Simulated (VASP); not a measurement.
VASP runs on NaF (space group Fm-3m) share one base input (PBE GGA, plane waves, VASP's PBE PAW potentials (set 64)) and change the settings named in each case.

### INCAR
```
SYSTEM = NaF
PREC = Accurate; ENCUT = 400; LREAL = .FALSE.
LASPH = .TRUE.
EDIFF = 1E-6; NELM = 100; ALGO = Normal
ISMEAR = -1; SIGMA = 0.05
GGA = PE
ISIF = 2
LWAVE = .FALSE.; LCHARG = .FALSE.
```

### KPOINTS
```
Automatic mesh
0
Gamma
 8 8 8
0 0 0
```

### POSCAR
```
NaF
1
    0.0000000000     2.2897810000     2.2897810000
    2.2897810000     0.0000000000     2.2897810000
    2.2897810000     2.2897810000     0.0000000000
Na F
1 1
Direct
  0.0000000000   0.0000000000   0.0000000000
  0.5000000000   0.5000000000   0.5000000000
```

POTCAR, in this order: Na_pv F (PBE.64 set). Program: vasp_std.

| change | E (eV/atom) | P (GPa) | gap on the mesh (eV) |
|---|---|---|---|
| base run | -4.2827 | -3.50 | 6.51 |
| AEXX = 0.25, HFSCREEN = 0.2, ISYM = 3, LHFCALC = .TRUE., PRECFOCK = Fast, KPOINTS 5×5×5 Γ-centred mesh | -5.1779 | -5.02 | 8.70 |
| KPOINTS 5×5×5 Γ-centred mesh | -4.2806 | -3.66 | 6.51 |
| AEXX = 0.25, HFSCREEN = 0.2, ISYM = 3, LHFCALC = .TRUE., PRECFOCK = Fast, KPOINTS 6×6×6 Γ-centred mesh | -5.1797 | -4.88 | 8.70 |
| KPOINTS 6×6×6 Γ-centred mesh | -4.2825 | -3.51 | 6.51 |
| AEXX = 0.25, HFSCREEN = 0.2, ISYM = 3, LHFCALC = .TRUE., PRECFOCK = Fast, KPOINTS 7×7×7 Γ-centred mesh | -5.1797 | -4.88 | 8.70 |
| KPOINTS 7×7×7 Γ-centred mesh | -4.2826 | -3.50 | 6.51 |
| AEXX = 0.25, HFRCUT = -1, ISYM = 3, LHFCALC = .TRUE., PRECFOCK = Fast, KPOINTS 5×5×5 Γ-centred mesh | -5.4303 | -5.08 | 9.45 |
| KPOINTS 5×5×5 Γ-centred mesh | -4.2806 | -3.66 | 6.51 |
| AEXX = 0.25, HFRCUT = -1, ISYM = 3, LHFCALC = .TRUE., PRECFOCK = Fast, KPOINTS 6×6×6 Γ-centred mesh | -5.4321 | -4.94 | 9.45 |
| KPOINTS 6×6×6 Γ-centred mesh | -4.2825 | -3.51 | 6.51 |
| AEXX = 0.25, HFRCUT = -1, ISYM = 3, LHFCALC = .TRUE., PRECFOCK = Fast, KPOINTS 7×7×7 Γ-centred mesh | -5.4321 | -4.93 | 9.45 |
| KPOINTS 7×7×7 Γ-centred mesh | -4.2826 | -3.50 | 6.51 |
 Energies of different potentials or functionals have different zeros.

The structure comes from a computed database's NaF entry; how it stands against other phases isn't given here. The cell was not relaxed at this level. The pressures include the Pulay stress of the 400 eV cutoff, which is negative and as large as the values shown, so their sign doesn't tell whether the cell is stretched or compressed.
